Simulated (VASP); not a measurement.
# Si (I4_1/amd) in VASP: single point with PBE

Aim: the single point of Si with PBE.

Everything below comes from runs of VASP 6.6.1. Logs are shortened: lines on timing, memory, paths and dates and some standing lists are left out, and cuts for length are marked.

### Step 1. The cell of the first run

Symmetry: I4_1/amd, No. 141, tetragonal system. Conventional cell: a = 6.937 Å, b = 6.937 Å, c = 2.569 Å, α = 90.00°, β = 90.00°, γ = 90.00°. Si (site symmetry 2/m) has 10 Si at 2.54 to 3.12 Å within 3.3 Å.

The cell was built from a structure type or drawn by symmetry, and may not be a known phase.

### Step 2. Single point, PBE

The input, INCAR:

```
PREC = Accurate
ENCUT = 520
EDIFF = 1E-6
ISMEAR = 0
SIGMA = 0.1
LREAL = False
LASPH = True
NELM = 60
ALGO = Normal
ISIF = 2
LWAVE = False
LCHARG = False
GGA = PE
NBANDS = 16
```

The input, KPOINTS:

```
regular mesh
0
Gamma
  18 18 18
```

The input, POSCAR:

```
Si
1.0
   -3.4686936451      3.4686936451      1.2846089220
    3.4686936451     -3.4686936451      1.2846089220
    3.4686936451      3.4686936451     -1.2846089220
Si
4
Direct
    0.3750000000      0.6250000000      0.7500000000
    0.8750000000      0.6250000000      0.2500000000
    0.3750000000      0.1250000000      0.7500000000
    0.3750000000      0.6250000000      0.2500000000
```

Potentials or basis: VASP PAW PBE potentials, release 64 (Si).

Run with:

```bash
$ cat potpaw_PBE.64/Si/POTCAR > POTCAR
$ mpirun -np 1 vasp_std > vasp.out
```

OUTCAR:

```text
PREC = Accurate
   ENCUT = 520
   EDIFF = 1E-6
   ISMEAR = 0
   LREAL = False
   LASPH = True
   NELM = 60
   ISIF = 2
   GGA = PE

 ion  position               nearest neighbor table
   1  0.375  0.625  0.750-   3 2.54   4 2.54   4 2.54   3 2.54   4 3.12   3 3.12   3 3.12   4 3.12

   2  0.875  0.625  0.250-   3 2.54   4 2.54   4 2.54   3 2.54   4 3.12   3 3.12   4 3.12   3 3.12

   3  0.375  0.125  0.750-   1 2.54   2 2.54   1 2.54   2 2.54   1 3.12   1 3.12   2 3.12   2 3.12

   4  0.375  0.625  0.250-   1 2.54   2 2.54   1 2.54   2 2.54   1 3.12   2 3.12   2 3.12   1 3.12

  LATTYP: Found a body centered tetragonal cell.
 ALAT       =     6.9373872902
 C/A-ratio  =     0.3703437240

  Lattice vectors:

 A1 = (  -3.4686936451,   3.4686936451,   1.2846089220)
 A2 = (   3.4686936451,  -3.4686936451,   1.2846089220)
 A3 = (   3.4686936451,   3.4686936451,  -1.2846089220)

Analysis of symmetry for initial positions (statically):
=====================================================================
 Subroutine PRICEL returns:
 Original cell was already a primitive cell.

 Routine SETGRP: Setting up the symmetry group for a
 body centered tetragonal supercell.

 Subroutine GETGRP returns: Found 16 space group operations
 (whereof  8 operations were pure point group operations)
 out of a pool of 16 trial point group operations.

The static configuration has the point symmetry D_2d.
 The point group associated with its full space group is D_4h.

Analysis of symmetry for dynamics (positions and initial velocities):
=====================================================================
 Subroutine PRICEL returns:
 Original cell was already a primitive cell.

 Routine SETGRP: Setting up the symmetry group for a
 body centered tetragonal supercell.

 Subroutine GETGRP returns: Found 16 space group operations
 (whereof  8 operations were pure point group operations)
 out of a pool of 16 trial point group operations.

The dynamic configuration has the point symmetry D_2d.
 The point group associated with its full space group is D_4h.

 Subroutine INISYM returns: Found 16 space group operations
 (whereof  8 operations are pure point group operations),
 and found     1 'primitive' translations

----------------------------------------------------------------------------------------

                                     Primitive cell

  volume of cell :      61.8248

  direct lattice vectors                    reciprocal lattice vectors
    -3.468693645  3.468693645  1.284608922     0.000000000  0.144146486  0.389223515
     3.468693645 -3.468693645  1.284608922     0.144146486  0.000000000  0.389223515
     3.468693645  3.468693645 -1.284608922     0.144146486  0.144146486  0.000000000

  length of vectors
     5.070886637  5.070886637  5.070886637     0.415058013  0.415058013  0.203853915

  position of ions in fractional coordinates (direct lattice)
     0.375000000  0.625000000  0.750000000
     0.875000000  0.625000000  0.250000000
     0.375000000  0.125000000  0.750000000
     0.375000000  0.625000000  0.250000000

  ion indices of the primitive-cell ions
   primitive index   ion index
                 1           1
                 2           2
                 3           3
                 4           4

----------------------------------------------------------------------------------------

 KPOINTS: regular mesh

Automatic generation of k-mesh.
 Grid dimensions read from file:
 generate k-points for:   18   18   18

 Generating k-lattice:

  Cartesian coordinates                     Fractional coordinates (reciprocal lattice)
     0.000000000  0.008008138  0.021623529     0.055555556  0.000000000 -0.000000000
     0.008008138  0.000000000  0.021623529     0.000000000  0.055555556 -0.000000000
     0.008008138  0.008008138  0.000000000     0.000000000  0.000000000  0.055555556

  Length of vectors
     0.023058778  0.023058778  0.011325218

  Shift w.r.t. Gamma in fractional coordinates (k-lattice)
     0.000000000  0.000000000  0.000000000

 Subroutine IBZKPT returns following result:
 ===========================================

 Found    480 irreducible k-points:

 Following reciprocal coordinates:
            Coordinates               Weight
  0.000000  0.000000  0.000000      1.000000
  0.055556 -0.000000  0.000000      8.000000
  0.111111 -0.000000  0.000000      8.000000
  0.166667 -0.000000  0.000000      8.000000
  0.222222  0.000000  0.000000      8.000000
  0.277778  0.000000  0.000000      8.000000
[... 16 lines left out ...]
 -0.277778  0.055556 -0.000000     16.000000
 -0.222222  0.055556  0.000000     16.000000
 [... further k-points ...]
   k-points           NKPTS =    480   k-points in BZ     NKDIM =    480   number of bands    NBANDS=     16
   number of dos      NEDOS =    301   number of ions     NIONS =      4
   total plane-waves  NPLWV =  64000
   dimension x,y,z NGX =    40 NGY =   40 NGZ =   40
   dimension x,y,z NGXF=    80 NGYF=   80 NGZF=   80
   ions per type =               4
   NGX,Y,Z   is equivalent  to a cutoff of  13.11, 13.11, 13.11 a.u.
   NGXF,Y,Z  is equivalent  to a cutoff of  26.23, 26.23, 26.23 a.u.
 SYSTEM =  unknown system
   PREC   = accura    normal or accurate (medium, high low for compatibility)
   ISTART =      0    job   : 0-new  1-cont  2-samecut
   ICHARG =      2    charge: 1-file 2-atom 10-const
   ISPIN  =      1    spin polarized calculation?
   LNONCOLLINEAR =      F non collinear calculations
   LSORBIT =      F    spin-orbit coupling
   LASPH  =      T    aspherical Exc in radial PAW
   ENCUT  =  520.0 eV  38.22 Ry    6.18 a.u.   9.43  9.43  9.43*2*pi/ulx,y,z
   NELM   =     60;   NELMIN=  2; NELMDL= -5     # of ELM steps
   EDIFF  = 0.1E-05   stopping-criterion for ELM
   LREAL  =      F    real-space projection
   EDIFFG = 0.1E-04   stopping-criterion for IOM
   NSW    =      0    number of steps for IOM
   IBRION =     -1    ionic relax: 0-MD 1-quasi-New 2-CG
   NFREE  =      0    steps in history (QN), initial steepest desc. (CG)
   ISIF   =      2    stress and relaxation
   ISYM   =      2    0-nonsym 1-usesym 2-fastsym
   POTIM  = 0.5000    time-step for ionic-motion
   TEBEG  =    0.0;   TEEND  =   0.0 temperature during run
   PSTRESS=    0.0 pullay stress
   NELECT =      16.0000    total number of electrons
   NUPDOWN=      -1.0000    fix difference up-down
   EMIN   =  10.00;   EMAX   =-10.00  energy-range for DOS
   EFERMI =   0.00;   METHOD = LEGACY
   ISMEAR =     0;   SIGMA  =   0.10  broadening in eV -4-tet -1-fermi 0-gaus
   EFERMI_NEDOS =   21; number of points for ismear=-14 and -15
   IALGO  =     38    algorithm
   IMIX   =      4    mixing-type and parameters
     AMIX     =   0.40;   BMIX     =  1.00
     AMIX_MAG =   1.60;   BMIX_MAG =  1.00
  volume/ion in A,a.u.               =      15.46       104.30
  Fermi-wavevector in a.u.,A,eV,Ry     =   1.043263  1.971482 14.808555  1.088398
  Thomas-Fermi vector in A             =   2.177965
   LORBIT       =      0    0 simple, 1 ext, 2 COOP (PROOUT), +10 PAW based schemes
   GGA     = PE    functional components
   LHFCALC =     F    Hartree Fock is set to
   AEXX    =    0.0000 exact exchange contribution
   IVDW    =     0    specifies the selected vdW correction
   LEPSILON=     F    determine dielectric tensor
   LRPA    =     F    only Hartree local field effects (RPA)
 non-spin polarized calculation
 Gauss-broadening in eV      SIGMA  =   0.10
  energy-cutoff  :      520.00
  volume of cell :       61.82
 maximum number of plane-waves:      1689
 NGX is ok and might be reduce to    40
   NGX = 19   NGY = 19   NGZ = 19

 number of electron      15.9999999 magnetization

 Free energy of the ion-electron system (eV)
  ---------------------------------------------------
  ext. energy  EPLUGINS =         0.00000000
  ---------------------------------------------------
  free energy    TOTEN  =       -19.93625487 eV

  energy without entropy =      -19.92672025  energy(sigma->0) =      -19.93148756

 E-fermi :   9.0828     XC(G=0): -10.8557

 val. band max:        9.0826586611   @ k =  -0.4444   0.1667   0.0000
 cond. band min:       9.0866093088   @ k =   0.3333   0.1667   0.1667
 fundamental gap:      0.0039506477
 Fermi energy:         9.0827890270

 k-point     1 :       0.0000    0.0000    0.0000
  band No.  band energies     occupation
      1      -4.6727      2.00000
      2       0.3950      2.00000
      3       0.3950      2.00000
      4       2.1434      2.00000
      5       2.2598      2.00000
      6       6.1167      2.00000
[... 8 lines left out ...]
     15      18.3117      0.00000
     16      18.6410      0.00000

 k-point     2 :       0.0556   -0.0000    0.0000
  band No.  band energies     occupation
      1      -4.5961      2.00000
      2       0.4125      2.00000
      3       0.4159      2.00000
      4       2.2716      2.00000
      5       2.3866      2.00000
      6       5.7767      2.00000
[... 8 lines left out ...]
     15      17.7080      0.00000
     16      18.0383      0.00000

 k-point     3 :       0.1111   -0.0000    0.0000
  band No.  band energies     occupation
      1      -4.3666      2.00000
      2       0.4819      2.00000
      3       0.4936      2.00000
      4       2.6378      2.00000
      5       2.7512      2.00000
      6       5.4870      2.00000
[... 8 lines left out ...]
     15      17.5542      0.00000
     16      18.6978      0.00000

 k-point     4 :       0.1667   -0.0000    0.0000
  band No.  band energies     occupation
      1      -3.9850      2.00000
      2       0.6357      2.00000
      3       0.6573      2.00000
      4       3.2054      2.00000
      5       3.3224      2.00000
      6       5.3067      2.00000
[... 8 lines left out ...]
     15      17.5116      0.00000
     16      19.4480      0.00000
[... 324 lines left out ...]
 k-point    22 :      -0.3333    0.0556    0.0000
  band No.  band energies     occupation
      1      -2.6626      2.00000
      2       0.8212      2.00000
      3       1.4123      2.00000
      4       4.8153      2.00000
      5       4.9732      2.00000
      6       5.5696      2.00000
[... 8 lines left out ...]
     15      17.1249      0.00000
     16      17.4615      0.00000

 k-point    23 :      -0.2778    0.0556   -0.0000
  band No.  band energies     occupation
      1      -3.3614      2.00000
      2       0.4358      2.00000
      3       1.0049      2.00000
      4       4.0824      2.00000
      5       4.6515      2.00000
      6       4.7531      2.00000
[... 8 lines left out ...]
     15      17.3279      0.00000
     16      18.7903      0.00000

 k-point    24 :      -0.2222    0.0556    0.0000
  band No.  band energies     occupation
      1      -3.9119      2.00000
      2       0.1863      2.00000
      3       0.7193      2.00000
      4       3.3257      2.00000
      5       3.8606      2.00000
      6       4.8055      2.00000
[... 8 lines left out ...]
     15      17.3714      0.00000
     16      19.4360      0.00000

 [... further k-points ...]
[... 5 lines left out ...]
  --------------------------------------------------------------------------------------
  -------------------------------------------------------------------------------------
  Total       -0.0156001     -0.0156001     -0.0213448      0.0000000      0.0000000      0.0000000
  in kB       -0.4042730     -0.4042730     -0.5531468      0.0000000      0.0000000      0.0000000
  external PRESSURE =      -0.4538976 kB  Pullay stress =       0.0000000 kB

 VOLUME and BASIS-vectors are now :
 -----------------------------------------------------------------------------
  energy-cutoff  :      520.00
  volume of cell :       61.82
      direct lattice vectors                 reciprocal lattice vectors
    -3.468693645  3.468693645  1.284608922     0.000000000  0.144146486  0.389223515
     3.468693645 -3.468693645  1.284608922     0.144146486  0.000000000  0.389223515
     3.468693645  3.468693645 -1.284608922     0.144146486  0.144146486  0.000000000

 POSITION                                       TOTAL-FORCE (eV/Angst)
 -----------------------------------------------------------------------------------
      3.46869      1.73435      0.32115        -0.000000      0.000000      0.000000
      0.00000      1.73435      1.60576         0.000000     -0.000000     -0.000000
      1.73435      3.46869     -0.32115         0.000000      0.000000      0.000000
      1.73435      0.00000      0.96346        -0.000000      0.000000     -0.000000
 -----------------------------------------------------------------------------------
    total drift:                                0.000000     -0.000000      0.000000

  FREE ENERGIE OF THE ION-ELECTRON SYSTEM (eV)
  ---------------------------------------------------
  free  energy   TOTEN  =       -19.9362548742 eV

  energy  without entropy=      -19.9267202514  energy(sigma->0) =      -19.93148756
```

Run time: 8.4 min. Hardware: 1 thread of Intel Xeon Platinum 8488C (Sapphire Rapids), shared host; peak memory 0.48 GiB.

Results:

- Free energy: -19.9363 eV
- Pressure: 0.0 GPa
- Band gap on the k mesh: zero (bands 8 and 9 overlap by 3.79 eV)
